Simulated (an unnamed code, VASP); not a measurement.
# Ti35Ni: VASP beside the unnamed code

Wanted: the spread between two codes on one cell, functional and k mesh. The structure shown is the end of the VASP relaxation below.

Main program and level: unnamed code; plane waves, with VASP 6.6.1 beside it; single point at PBEsol.

In doubt: too few empty bands were carried, so the values of those runs are not to be relied on.

## (1) The structure

The cell holds 36 atoms: 1 Ni and 35 Ti. Cell: a = 8.664 Å, b = 8.664 Å, c = 9.159 Å, α = 90.0°, β = 90.0°, γ = 120.0°. It derives from Ti. Nearest the centre at fractional (0.000, 0.000, 0.000): Ni1 at 0.00 Å, Ti35 at 2.78 Å, Ti36 at 2.78 Å, Ti23 at 2.78 Å, Ti19 at 2.78 Å, Ti24 at 2.78 Å, Ti20 at 2.78 Å, Ti17 at 2.85 Å.

## (2) VASP: relaxation, PBEsol

This run makes the geometry at which the two programs are then compared.

Lines of VASP's logs that name or quote its potential files are left out.

INCAR reads:

```
SYSTEM = Ti35Ni
PREC = Normal
ENCUT = 300
EDIFF = 1E-05
NELM = 120
ISMEAR = 1
SIGMA = 0.2
LREAL = Auto
ALGO = Fast
GGA = PS
NBANDS = 104
ISPIN = 2
MAGMOM = 0.6 0 0 0 0 0 0 0 0 0 0 0 0 0 0 0 0 0 0 0 0 0 0.6 0 0 0 0 0 0 0 0 0 0 0 0.6 0.6
LASPH = .TRUE.
LMAXMIX = 4
LORBIT = 11
LWAVE = .FALSE.
LCHARG = .TRUE.
KPAR = 4
NCORE = 2
IBRION = 2
NSW = 50
ISIF = 2
EDIFFG = -0.03
POTIM = 0.4
MAXMIX = 40
ISYM = 2
```

POSCAR reads:

```
Ti35Ni
1.0
    8.6637890979      0.0000000000      0.0000000000
   -4.3318945491      7.5030614520      0.0000000000
    0.0000000000      0.0000000000      9.1594245262
Ni Ti
1 35
Direct
    0.0000000000      0.0000000000      0.0000000000
    0.0000000000      0.0000000000      0.5000000000
    0.0000000000      0.3333333300      0.0000000000
    0.0000000000      0.3333333300      0.5000000000
    0.0000000000      0.6666666700      0.0000000000
    0.0000000000      0.6666666700      0.5000000000
    0.3333333300      0.0000000000      0.0000000000
    0.3333333300      0.0000000000      0.5000000000
    0.3333333300      0.3333333300      0.0000000000
    0.3333333300      0.3333333300      0.5000000000
    0.3333333300      0.6666666700      0.0000000000
    0.3333333300      0.6666666700      0.5000000000
    0.6666666700      0.0000000000      0.0000000000
    0.6666666700      0.0000000000      0.5000000000
    0.6666666700      0.3333333300      0.0000000000
    0.6666666700      0.3333333300      0.5000000000
    0.6666666700      0.6666666700      0.0000000000
    0.6666666700      0.6666666700      0.5000000000
    0.1111111100      0.2222222200      0.2500000000
    0.1111111100      0.2222222200      0.7500000000
    0.1111111100      0.5555555600      0.2500000000
    0.1111111100      0.5555555600      0.7500000000
    0.1111111100      0.8888888900      0.2500000000
    0.1111111100      0.8888888900      0.7500000000
    0.4444444400      0.2222222200      0.2500000000
    0.4444444400      0.2222222200      0.7500000000
    0.4444444400      0.5555555600      0.2500000000
    0.4444444400      0.5555555600      0.7500000000
    0.4444444400      0.8888888900      0.2500000000
    0.4444444400      0.8888888900      0.7500000000
    0.7777777800      0.2222222200      0.2500000000
    0.7777777800      0.2222222200      0.7500000000
    0.7777777800      0.5555555600      0.2500000000
    0.7777777800      0.5555555600      0.7500000000
    0.7777777800      0.8888888900      0.2500000000
    0.7777777800      0.8888888900      0.7500000000
```

KPOINTS reads:

```
Automatic mesh
0
Gamma
5 5 4
0 0 0
```

Potentials, in the order of the species: Ni and Ti (PBE family, release 64).

Launch:

```sh
> mpirun -np 8 vasp_std
```

Numbers of over 12 decimals in the logs are rounded to 6 here.

What it wrote:

```text
[banner, memory and clock lines left out]
running    8 mpi-ranks, on    1 nodes
[...]
|                                                                             |
|               ----> ADVICE to this user running VASP <----                  |
|                                                                             |
|     You enforced a specific xc type in the INCAR file but a different       |
|     [... a line on the potential file left out ...]
|     I HOPE YOU KNOW WHAT YOU ARE DOING!                                     |
|                                                                             |

 LDA part: xc-table for (Slater+PW92), standard interpolation
 POSCAR, INCAR and KPOINTS ok, starting setup
[...]
entering main loop
       N       E                     dE             d eps       ncg     rms          rms(c)
DAV:   1     0.456103740638E+03    0.45610E+03   -0.33274E+04 21216   0.816E+02
DAV:   2    -0.237779194655E+03   -0.69388E+03   -0.66553E+03 21216   0.225E+02
DAV:   3    -0.330386123887E+03   -0.92607E+02   -0.85955E+02 32256   0.737E+01
DAV:   4    -0.336894308246E+03   -0.65082E+01   -0.62769E+01 31656   0.214E+01
[...]
RMM:  30    -0.295958282055E+03   -0.25297E-05   -0.26592E-04 26686   0.302E-02    0.657E-02
RMM:  31    -0.295958262722E+03    0.19333E-04   -0.50066E-05 19754   0.175E-02    0.392E-02
RMM:  32    -0.295958264689E+03   -0.19663E-05   -0.90314E-06 13726   0.971E-03
   1 F= -.29595826E+03 E0= -.29598483E+03  d E =-.295958E+03  mag=     0.0031
[... from here on, the cycles between the ionic steps are left out ...]
   2 F= -.29603033E+03 E0= -.29605699E+03  d E =-.720651E-01  mag=    -0.0017
   3 F= -.29611188E+03 E0= -.29613586E+03  d E =-.153619E+00  mag=    -0.0007
   4 F= -.29611280E+03 E0= -.29613719E+03  d E =-.154538E+00  mag=     0.0005
   5 F= -.29612041E+03 E0= -.29614461E+03  d E =-.760604E-02  mag=    -0.0006
   6 F= -.29612381E+03 E0= -.29614775E+03  d E =-.110115E-01  mag=    -0.0013
   7 F= -.29612485E+03 E0= -.29614873E+03  d E =-.103994E-02  mag=    -0.0016
 trial-energy change:   -0.001040  1 .order   -0.001025   -0.001499   -0.000551
 step:   3.0204(harm=  3.0204)  dis= 0.00481  next Energy=  -296.125000 (dE=-0.119E-02)
 reached required accuracy - stopping structural energy minimisation
```

Hardware: 8 MPI ranks of AMD EPYC 7R32 (Zen 2), shared host.

From OUTCAR (step 2):

```text
  Total       -5.6922112     -5.6920520     -7.6924786      0.0004196     -0.0000383      0.0000517
  in kB      -15.3171168    -15.3166885    -20.6996173      0.0011290     -0.0001032      0.0001391
  external PRESSURE =     -17.1111409 kB  Pullay stress =       0.0000000 kB

 POSITION                                       TOTAL-FORCE (eV/Angst)
 -----------------------------------------------------------------------------------
      4.33189      7.50305      0.00001        -0.000018      0.000149     -0.000001
      4.33190      7.50305      4.57971        -0.000207      0.000091     -0.000008
      7.19491      2.44298      9.15942        -0.010741      0.001234      0.000043
     -1.42498      2.50186      4.57972         0.002387      0.010526     -0.000050
      5.71313      5.00949      9.15942        -0.003545     -0.010080      0.000116
     -2.87771      5.01805      4.57971         0.010649     -0.003111     -0.000100
      2.85012      0.05058      9.15942         0.006884      0.008841      0.000094
     -1.45274      7.48619      4.57971         0.008334     -0.007315     -0.000089
      1.46887      2.44299      9.15942         0.010649      0.001423      0.000062
      1.42497      2.50187      4.57971        -0.002312      0.010816     -0.000066
      0.00001      5.00204      9.15942         0.000036     -0.000039      0.000191
      0.00000      5.00203      4.57972         0.000325      0.000134     -0.000167
      5.81368      0.05058      9.15942        -0.006749      0.008926      0.000106
      1.45274      7.48620      4.57972        -0.008139     -0.007530     -0.000103
[...]
-----------------------------------------------------------------------------------
    total drift:                               -0.000099     -0.000096     -0.000003

  FREE ENERGIE OF THE ION-ELECTRON SYSTEM (eV)
  ---------------------------------------------------
  free  energy   TOTEN  =      -296.1248545196 eV

  energy  without entropy=     -296.1964807092  energy(sigma->0) =     -296.14872992

 reached required accuracy - stopping structural energy minimisation

 magnetization (x)
# of ion       s       p       d       tot
------------------------------------------
    1        0.000  -0.000   0.000   0.000
    2        0.000   0.000   0.000   0.000
    3       -0.000  -0.000  -0.000  -0.000
    4        0.000   0.000   0.000   0.000
    5       -0.000  -0.000  -0.000  -0.000
    6       -0.000  -0.000  -0.000  -0.000
    7       -0.000  -0.000  -0.000  -0.000
    8       -0.000  -0.000  -0.000  -0.000
    9       -0.000  -0.000  -0.000  -0.000
   10       -0.000  -0.000  -0.000  -0.000
   11        0.000   0.000   0.000   0.000
   12        0.000   0.000   0.000   0.000
   13       -0.000  -0.000  -0.000  -0.000
[...]
--------------------------------------------------
tot         -0.000  -0.000  -0.001  -0.001

[... 1 further part left out ...]
```

The moments of VASP's start collapse, so its state is non-magnetic. The data set Ti keeps the semicore shell frozen, which is cheaper and a little less accurate.

(Continued in part 2 of 2.)

[Lines on the potential files, build, host, timing and source positions are cut from VASP's logs without a mark.]

[Logs are printed without paths, hosts, clocks, repeated set-up lines and the standing remarks that a program may print on its own settings, such as how far it seeks lower states.]

[Hosts, paths, dates, database ids (printed as entryN), source tags and the programs' standing remarks are cut or masked in the printed files.]

[The remark on too few empty bands rests on warnings of the unnamed-code runs; the VASP runs of these pairs gave none.]
